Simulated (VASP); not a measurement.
All values below come from revPBE GGA, VASP's PBE PAW potentials (set 64) (plane waves; VASP 6.6.1).

Input for VASP

**INCAR**
```
ALGO  =  Normal
EDIFF  =  1E-09
EDIFFG  =  -0.005
ENCUT  =  420
GGA  =  RE
IBRION  =  2
ISIF  =  3
ISMEAR  =  1
ISPIN  =  2
LASPH  =  .True.
LCHARG  =  .False.
LMAXMIX  =  4
LORBIT  =  11
LREAL  =  .False.
LWAVE  =  .False.
NELM  =  100
NSW  =  50
PREC  =  Accurate
SIGMA  =  0.2
SYSTEM  =  AlNi3
```

POSCAR:
```
AlNi3
1
    3.5945680000     0.0000000000     0.0000000000
    0.0000000000     3.5945680000     0.0000000000
    0.0000000000     0.0000000000     3.5945680000
Al Ni
1 3
Direct
  0.0000000000   0.0000000000   0.0000000000
  0.0000000000   0.5000000000   0.5000000000
  0.5000000000   0.0000000000   0.5000000000
  0.5000000000   0.5000000000   0.0000000000
```

KPOINTS:
```
Automatic mesh
0
Gamma
13 13 13
0 0 0
```

POTCAR, in this order: Al Ni (PBE.64 set). Program: vasp_std. The INCAR's line for the spin-polarised start is left out here.

The resulting files:

### OUTCAR
```
 ion  position               nearest neighbor table
   1  0.000  0.000  0.000-   2 2.54   3 2.54   4 2.54   2 2.54   3 2.54   2 2.54   4 2.54   2 2.54
                             3 2.54   4 2.54   3 2.54   4 2.54
   2  0.000  0.500  0.500-   1 2.54   3 2.54   4 2.54   1 2.54   4 2.54   1 2.54   3 2.54   1 2.54
                             3 2.54   4 2.54   4 2.54   3 2.54
   3  0.500  0.000  0.500-   1 2.54   2 2.54   4 2.54   1 2.54   4 2.54   2 2.54   4 2.54   4 2.54
                             1 2.54   2 2.54   1 2.54   2 2.54
   4  0.500  0.500  0.000-   1 2.54   2 2.54   3 2.54   2 2.54   3 2.54   1 2.54   3 2.54   3 2.54
                             1 2.54   2 2.54   2 2.54   1 2.54
  LATTYP: Found a simple cubic cell.
 ALAT       =     3.5945680000
 Subroutine PRICEL returns:
 Original cell was already a primitive cell.
 Subroutine GETGRP returns: Found 48 space group operations
The static configuration has the point symmetry O_h .
The dynamic configuration has the point symmetry O_h .
The overall configuration has the point symmetry O_h .
 Subroutine INISYM returns: Found 48 space group operations
 Subroutine IBZKPT returns following result:
 Found     84 irreducible k-points:

 Following reciprocal coordinates:
            Coordinates               Weight
  0.000000  0.000000  0.000000      1.000000
  0.076923  0.000000  0.000000      6.000000
  0.153846  0.000000  0.000000      6.000000
  0.230769  0.000000  0.000000      6.000000
  0.307692  0.000000  0.000000      6.000000
  0.384615  0.000000  0.000000      6.000000
  0.461538  0.000000  0.000000      6.000000
  0.076923  0.076923  0.000000     12.000000
  0.153846  0.076923  0.000000     24.000000
  0.230769  0.076923  0.000000     24.000000
  0.307692  0.076923  0.000000     24.000000
  0.384615  0.076923  0.000000     24.000000
  0.461538  0.076923  0.000000     24.000000
  0.153846  0.153846  0.000000     12.000000
  0.230769  0.153846  0.000000     24.000000
  0.307692  0.153846  0.000000     24.000000
  0.384615  0.153846  0.000000     24.000000
...
```

File OSZICAR:
```
       N       E                     dE             d eps       ncg     rms          rms(c)
DAV:   1     0.172432119989E+03    0.17243E+03   -0.12684E+04  7776   0.155E+03
DAV:   2    -0.157091614061E+02   -0.18814E+03   -0.17883E+03  7735   0.307E+02
DAV:   3    -0.231835373118E+02   -0.74744E+01   -0.72060E+01  8925   0.855E+01
DAV:   4    -0.232936060858E+02   -0.11007E+00   -0.11000E+00  9369   0.896E+00
DAV:   5    -0.232970874098E+02   -0.34813E-02   -0.34812E-02  9574   0.148E+00    0.215E+01
DAV:   6    -0.255054794575E+02   -0.22084E+01   -0.53568E+01  8934   0.122E+02    0.232E+01
DAV:   7    -0.204664751535E+02    0.50390E+01   -0.16420E+01  8925   0.680E+01    0.242E+00
DAV:   8    -0.204624347791E+02    0.40404E-02   -0.38013E-01  8581   0.518E+00    0.162E+00
DAV:   9    -0.204405476024E+02    0.21887E-01   -0.29734E-02 10446   0.252E+00    0.907E-01
DAV:  10    -0.204371564368E+02    0.33912E-02   -0.43057E-03 10013   0.872E-01    0.174E-01
DAV:  11    -0.204370476836E+02    0.10875E-03   -0.39319E-04  9740   0.272E-01    0.988E-02
DAV:  12    -0.204370172558E+02    0.30428E-04   -0.56178E-05  9676   0.102E-01    0.521E-02
DAV:  13    -0.204370161115E+02    0.11443E-05   -0.15811E-05 10681   0.485E-02    0.175E-02
DAV:  14    -0.204370150511E+02    0.10604E-05   -0.32521E-06  9391   0.286E-02    0.753E-03
DAV:  15    -0.204370141479E+02    0.90319E-06   -0.75314E-07 10496   0.114E-02    0.277E-03
DAV:  16    -0.204370141937E+02   -0.45837E-07   -0.86916E-08  8975   0.360E-03    0.146E-03
DAV:  17    -0.204370140735E+02    0.12029E-06   -0.12272E-08 10500   0.152E-03    0.722E-04
DAV:  18    -0.204370141340E+02   -0.60596E-07   -0.19482E-09  6566   0.662E-04    0.145E-04
DAV:  19    -0.204370141390E+02   -0.49872E-08   -0.30841E-10  4445   0.239E-04    0.529E-05
DAV:  20    -0.204370141451E+02   -0.61023E-08   -0.71703E-11  4305   0.109E-04    0.179E-05
DAV:  21    -0.204370141446E+02    0.58753E-09   -0.20617E-11  4263   0.467E-05
   1 F= -.20437014E+02 E0= -.20438482E+02  d E =-.204370E+02  mag=     0.7669
       N       E                     dE             d eps       ncg     rms          rms(c)
DAV:   1    -0.205157021458E+02   -0.78688E-01   -0.65234E-01  8043   0.126E+01    0.257E+00
DAV:   2    -0.205390846971E+02   -0.23383E-01   -0.88813E-01  8904   0.163E+01    0.275E+00
DAV:   3    -0.204387962552E+02    0.10029E+00   -0.29955E-01  8932   0.954E+00    0.333E-01
DAV:   4    -0.204376990842E+02    0.10972E-02   -0.49328E-03  8122   0.572E-01    0.189E-01
DAV:   5    -0.204373693114E+02    0.32977E-03   -0.32013E-04 11124   0.258E-01    0.584E-02
DAV:   6    -0.204373659905E+02    0.33209E-05   -0.32542E-05  9769   0.551E-02    0.242E-02
DAV:   7    -0.204373664962E+02   -0.50568E-06   -0.85421E-06  8591   0.322E-02    0.923E-03
DAV:   8    -0.204373654740E+02    0.10222E-05   -0.82071E-07 10510   0.125E-02    0.422E-03
DAV:   9    -0.204373651266E+02    0.34742E-06   -0.10998E-07  9914   0.562E-03    0.189E-03
DAV:  10    -0.204373648271E+02    0.29946E-06   -0.49659E-08 10464   0.281E-03    0.686E-04
DAV:  11    -0.204373647681E+02    0.58983E-07   -0.11375E-08  9606   0.151E-03    0.171E-04
DAV:  12    -0.204373647810E+02   -0.12851E-07   -0.11149E-09  5098   0.379E-04    0.443E-05
DAV:  13    -0.204373647802E+02    0.79763E-09   -0.17998E-10  4151   0.167E-04
   2 F= -.20437365E+02 E0= -.20438790E+02  d E =-.350636E-03  mag=     0.7628
       N       E                     dE             d eps       ncg     rms          rms(c)
DAV:   1    -0.204524590593E+02   -0.15094E-01   -0.12042E-01  8008   0.545E+00    0.112E+00
DAV:   2    -0.204573129312E+02   -0.48539E-02   -0.16933E-01  8904   0.702E+00    0.118E+00
DAV:   3    -0.204381118736E+02    0.19201E-01   -0.56021E-02  8918   0.417E+00    0.147E-01
DAV:   4    -0.204378779799E+02    0.23389E-03   -0.10343E-03  8115   0.250E-01    0.741E-02
DAV:   5    -0.204378625970E+02    0.15383E-04   -0.35011E-05 10615   0.676E-02    0.208E-02
DAV:   6    -0.204378631335E+02   -0.53648E-06   -0.64865E-06 10002   0.315E-02    0.899E-03
DAV:   7    -0.204378656332E+02   -0.24997E-05   -0.14682E-06  8497   0.124E-02    0.362E-03
DAV:   8    -0.204378663031E+02   -0.66990E-06   -0.17211E-07  9534   0.538E-03    0.174E-03
DAV:   9    -0.204378665753E+02   -0.27223E-06   -0.96608E-09 10223   0.105E-03    0.710E-04
DAV:  10    -0.204378666885E+02   -0.11315E-06   -0.28848E-09  7697   0.594E-04    0.213E-04
DAV:  11    -0.204378666843E+02    0.41705E-08   -0.69880E-10  4200   0.395E-04    0.814E-05
DAV:  12    -0.204378666791E+02    0.52014E-08   -0.21678E-10  4095   0.147E-04    0.195E-05
DAV:  13    -0.204378666775E+02    0.16112E-08   -0.47404E-11  3927   0.726E-05    0.120E-05
DAV:  14    -0.204378666778E+02   -0.28194E-09   -0.11427E-11  3927   0.337E-05
   3 F= -.20437867E+02 E0= -.20439311E+02  d E =-.852533E-03  mag=     0.7646
```

### OUTCAR
```
------------------------ aborting loop because EDIFF is reached ----------------------------------------
  FORCE on cell =-STRESS in cart. coord.  units (eV):
  Direction    XX          YY          ZZ          XY          YZ          ZX
  --------------------------------------------------------------------------------------
  Total        0.0056938      0.0056938      0.0056938      0.0000000      0.0000000     -0.0000000
  in kB        0.1975783      0.1975783      0.1975783      0.0000000      0.0000000     -0.0000000
  external PRESSURE =       0.1975783 kB  Pullay stress =       0.0000000 kB
  volume of cell :       46.17
      direct lattice vectors                 reciprocal lattice vectors
     3.587497726 -0.000000000  0.000000000     0.278745821 -0.000000000 -0.000000000
     0.000000000  3.587497726 -0.000000000     0.000000000  0.278745821 -0.000000000
     0.000000000  0.000000000  3.587497726    -0.000000000  0.000000000  0.278745821
 POSITION                                       TOTAL-FORCE (eV/Angst)
 -----------------------------------------------------------------------------------
      0.00000      0.00000      0.00000         0.000000     -0.000000      0.000000
      0.00000      1.79375      1.79375        -0.000000      0.000000      0.000000
      1.79375      0.00000      1.79375         0.000000      0.000000      0.000000
      1.79375      1.79375     -0.00000         0.000000     -0.000000      0.000000
 -----------------------------------------------------------------------------------
    total drift:                                0.000000     -0.000000     -0.000000
  FREE ENERGIE OF THE ION-ELECTRON SYSTEM (eV)
  ---------------------------------------------------
  free  energy   TOTEN  =       -20.4378666778 eV

  energy  without entropy=      -20.4422004699  energy(sigma->0) =      -20.43931128

 total charge

# of ion       s       p       d       tot
------------------------------------------
    1        0.409   0.384   0.000   0.792
    2        0.482   0.496   8.363   9.342
    3        0.482   0.496   8.363   9.342
    4        0.482   0.496   8.363   9.342
--------------------------------------------------
tot          1.855   1.873  25.089  28.818

 magnetization (x)

# of ion       s       p       d       tot
------------------------------------------
    1       -0.001  -0.009   0.000  -0.010
    2       -0.004  -0.011   0.290   0.276
    3       -0.004  -0.011   0.290   0.276
    4       -0.004  -0.011   0.290   0.276
--------------------------------------------------
tot         -0.012  -0.042   0.871   0.817

 reached required accuracy - stopping structural energy minimisation
```
(Selected blocks of OUTCAR.)

**CONTCAR**
```
AlNi3
   1.00000000000000
     3.5874977261392949   -0.0000000000000000    0.0000000000000000
     0.0000000000000000    3.5874977261392949   -0.0000000000000000
     0.0000000000000000    0.0000000000000000    3.5874977261392949
  Al              Ni
     1     3
Direct
     0.0000000000000000    0.0000000000000000    0.0000000000000000
     0.0000000000000000    0.5000000000000000    0.5000000000000000
     0.5000000000000000    0.0000000000000000    0.5000000000000000
     0.5000000000000000    0.5000000000000000    0.0000000000000000
```

The run has a spin-polarised start.

The structure comes from a computed database's AlNi3 entry; how it stands against other phases isn't given here. This run relaxes it. Symmetry was kept, so distortions that lower it aren't found. The run is one of a series of settings (EDIFF = 1E-09, EDIFFG = -0.005, ENCUT = 420, IBRION = 2, ISIF = 3, NSW = 50, KPOINTS 13×13×13 Γ-centred mesh against the base run), some of them coarse on purpose.
